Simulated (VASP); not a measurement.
VASP runs on ZrS₂ (space group P-3m1) share one base input (PBE GGA, plane waves, VASP's PBE PAW potentials (set 64)) and change the settings named in each case.

**POSCAR**
```
ZrS2
1.0
  3.7648380000   0.0000000000   0.0000000000
 -1.8824190000   3.2604460000   0.0000000000
  0.0000000000   0.0000000000   6.1612970000
Zr S
1 2
Direct
  0.0000000000   0.0000000000   0.0000000000
  0.6666670000   0.3333330000   0.7620900000
  0.3333330000   0.6666670000   0.2379100000
```

INCAR:
```
LWAVE = F
LASPH = T
SIGMA = 0.01
PREC = Accurate
LCHARG = F
ENCUT = 300
LMAXMIX = 4   # l cut-off of mixed one-centre charges
ALGO = Normal
SYSTEM = ZrS2
LREAL = F   # projection in real space or not
NELM = 100   # most electronic steps
ISIF = 2   # forces and stress, cell fixed
GGA = PE   # PBE
ISMEAR = 0   # Gaussian
EDIFF = 1E-6   # SCF stop (eV)
```

KPOINTS:
```
Automatic mesh
0
gamma
8 8 5
```

POTCAR, in this order: Zr_sv S (PBE.64 set). Program: vasp_std.

```json
[
 {"change": "base run", "E(σ→0) (eV/atom)": "-7.1222", "pressure (GPa)": "-4.50", "largest force (eV/Å)": "0.553"},
 {"change": "GGA removed, POTCAR Zr_sv S (LDA.64 set)", "E(σ→0) (eV/atom)": "-7.7105", "pressure (GPa)": "-8.94", "largest force (eV/Å)": "0.870"},
 {"change": "GGA_COMPAT = .FALSE., LNONCOLLINEAR = .TRUE., LSORBIT = .TRUE., MAGMOM = 0.0 0.0 0.0 0.0 0.0 0.0 0.0 0.0 0.0, program vasp_ncl", "E(σ→0) (eV/atom)": "-7.1455", "pressure (GPa)": "___", "largest force (eV/Å)": "___"},
 {"change": "KPOINTS 2×2×1 Γ-centred mesh", "E(σ→0) (eV/atom)": "-6.8817", "pressure (GPa)": "-3.07", "largest force (eV/Å)": "0.894"},
 {"change": "LDAU = .TRUE., LDAUJ = 0 0, LDAUL = 2 -1, LDAUTYPE = 2, LDAUU = 7.0 0", "E(σ→0) (eV/atom)": "-5.9247", "pressure (GPa)": "___", "largest force (eV/Å)": "___"}
]
```

What belongs in the gaps?

- LDAU = .TRUE., LDAUJ = 0 0, LDAUL = 2 -1, LDAUTYPE = 2, LDAUU = 7.0 0, pressure (GPa): 0.80
- LDAU = .TRUE., LDAUJ = 0 0, LDAUL = 2 -1, LDAUTYPE = 2, LDAUU = 7.0 0, largest force (eV/Å): 0.021
- GGA_COMPAT = .FALSE., LNONCOLLINEAR = .TRUE., LSORBIT = .TRUE., MAGMOM = 0.0 0.0 0.0 0.0 0.0 0.0 0.0 0.0 0.0, program vasp_ncl, pressure (GPa): -4.51
- GGA_COMPAT = .FALSE., LNONCOLLINEAR = .TRUE., LSORBIT = .TRUE., MAGMOM = 0.0 0.0 0.0 0.0 0.0 0.0 0.0 0.0 0.0, program vasp_ncl, largest force (eV/Å): 0.552

Energies of different potentials or functionals have different zeros.  At 300 eV the pressure can carry a Pulay error.

Left out are runs that ran out of time, are held back, or changed the cell or the kind of run, fixed moments of cells without a moment, rows past the twelfth, gaps on odd meshes, pressures of charged cells and columns that move by less than the noise.

The structure comes from a computed database's ZrS2 entry; how it stands against other phases isn't given here. The cell was not relaxed at this level, forces remain on its atoms, its lattice was scaled by up to 2.5 %.
